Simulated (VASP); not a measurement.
Level of theory: PBE GGA, VASP's PBE PAW potentials (set 64) (plane waves; VASP 6.6.1).

VASP ran on this input.

POSCAR:
```
Mg
1
    1.6052003593    -2.7802890326    -0.0139014452
    1.6052003593     2.7802890326     0.0139014452
    0.0000000000     0.0255677349     5.1135469848
Mg
2
Direct
  0.3333330000   0.6666670000   0.2500000000
  0.6666670000   0.3333330000   0.7500000000
```

### INCAR
```
ALGO = Normal
EDIFF = 1E-7
ENCUT = 480
GGA = PE
ISIF = 2
ISMEAR = 1
LASPH = .TRUE.
LCHARG = .FALSE.
LREAL = .FALSE.
LWAVE = .FALSE.
NELM = 100
PREC = Accurate
SIGMA = 0.1
SYSTEM = Mg
```

**KPOINTS**
```
K-points
0
Gamma
  12 12 8
0 0 0
```

POTCAR, in this order: Mg (PBE.64 set). Program: vasp_std.

The resulting files:

**OUTCAR**
```
 ion  position               nearest neighbor table
   1  0.333  0.667  0.250-   2 3.14   2 3.15   2 3.15   2 3.17   2 3.17   2 3.17
   2  0.667  0.333  0.750-   1 3.14   1 3.15   1 3.15   1 3.17   1 3.17   1 3.17
  LATTYP: Found a base centered monoclinic cell.
 ALAT       =     5.5606475720
 B/A-ratio  =     0.5773429582
 C/A-ratio  =     0.9196070849
 COS(beta)  =    -0.0099997500
 Subroutine PRICEL returns:
 Original cell was already a primitive cell.
 Subroutine GETGRP returns: Found  4 space group operations
The static configuration has the point symmetry C_2h.
The dynamic configuration has the point symmetry C_2h.
 Subroutine INISYM returns: Found  4 space group operations
 Subroutine IBZKPT returns following result:
 Found    320 irreducible k-points:

 Following reciprocal coordinates:
            Coordinates               Weight
  0.000000  0.000000  0.000000      1.000000
  0.083333 -0.000000 -0.000000      4.000000
  0.166667  0.000000  0.000000      4.000000
  0.250000 -0.000000 -0.000000      4.000000
  0.333333  0.000000  0.000000      4.000000
  0.416667 -0.000000 -0.000000      4.000000
  0.500000 -0.000000 -0.000000      2.000000
  0.083333  0.083333  0.000000      2.000000
  0.166667  0.083333  0.000000      4.000000
  0.250000  0.083333  0.000000      4.000000
  0.333333  0.083333  0.000000      4.000000
  0.416667  0.083333 -0.000000      4.000000
  0.500000  0.083333  0.000000      4.000000
 -0.416667  0.083333  0.000000      4.000000
 -0.333333  0.083333  0.000000      4.000000
 -0.250000  0.083333  0.000000      4.000000
 -0.166667  0.083333  0.000000      4.000000
 -0.083333  0.083333  0.000000      2.000000
  0.166667  0.166667  0.000000      2.000000
  0.250000  0.166667 -0.000000      4.000000
  0.333333  0.166667  0.000000      4.000000
...
```

OSZICAR:
```
       N       E                     dE             d eps       ncg     rms          rms(c)
DAV:   1    -0.212944995236E+00   -0.21294E+00   -0.12262E+03  3846   0.438E+02
DAV:   2    -0.300489579188E+01   -0.27920E+01   -0.26583E+01  5226   0.277E+01
DAV:   3    -0.302451908160E+01   -0.19623E-01   -0.19514E-01  5370   0.308E+00
DAV:   4    -0.302456863586E+01   -0.49554E-04   -0.49550E-04  5220   0.134E-01
DAV:   5    -0.302456890933E+01   -0.27347E-06   -0.27338E-06  5334   0.785E-03    0.966E-01
DAV:   6    -0.301851998661E+01    0.60489E-02   -0.58036E-04  4632   0.281E-01    0.619E-01
DAV:   7    -0.301104616272E+01    0.74738E-02   -0.22719E-03  4182   0.486E-01    0.342E-02
DAV:   8    -0.301105881734E+01   -0.12655E-04   -0.13058E-05  6090   0.320E-02    0.773E-03
DAV:   9    -0.301105753778E+01    0.12796E-05   -0.12826E-06  4434   0.797E-03    0.637E-04
DAV:  10    -0.301105731048E+01    0.22730E-06   -0.46866E-09  3438   0.654E-04    0.127E-04
DAV:  11    -0.301105729188E+01    0.18609E-07   -0.54035E-10  2514   0.214E-04
   1 F= -.30110573E+01 E0= -.30112045E+01  d E =0.441761E-03
```

File OUTCAR:
```
------------------------ aborting loop because EDIFF is reached ----------------------------------------
  FORCE on cell =-STRESS in cart. coord.  units (eV):
  Direction    XX          YY          ZZ          XY          YZ          ZX
  --------------------------------------------------------------------------------------
  Total        0.0107024      0.0117699      0.0177124      0.0000000     -0.0682350      0.0000000
  in kB        0.3756918      0.4131657      0.6217652      0.0000000     -2.3952838      0.0000000
  external PRESSURE =       0.4702075 kB  Pullay stress =       0.0000000 kB
  volume of cell :       45.64
      direct lattice vectors                 reciprocal lattice vectors
     1.605200359 -2.780289033 -0.013901445     0.311487595 -0.179841914  0.000899210
     1.605200359  2.780289033  0.013901445     0.311487595  0.179841914 -0.000899210
     0.000000000  0.025567735  5.113546985     0.000000000 -0.000977819  0.195563863
 POSITION                                       TOTAL-FORCE (eV/Angst)
 -----------------------------------------------------------------------------------
      1.60520      0.93316      1.28302         0.000000      0.000660     -0.000008
      1.60520     -0.90759      3.83053         0.000000     -0.000660      0.000008
 -----------------------------------------------------------------------------------
    total drift:                                0.000000      0.000000     -0.000000
  FREE ENERGIE OF THE ION-ELECTRON SYSTEM (eV)
  ---------------------------------------------------
  free  energy   TOTEN  =        -3.0110572919 eV

  energy  without entropy=       -3.0114990533  energy(sigma->0) =       -3.01120455
```
(Selected blocks of OUTCAR.)

The compound is Mg in the hcp structure. This cell was strained or had an atom moved on purpose.
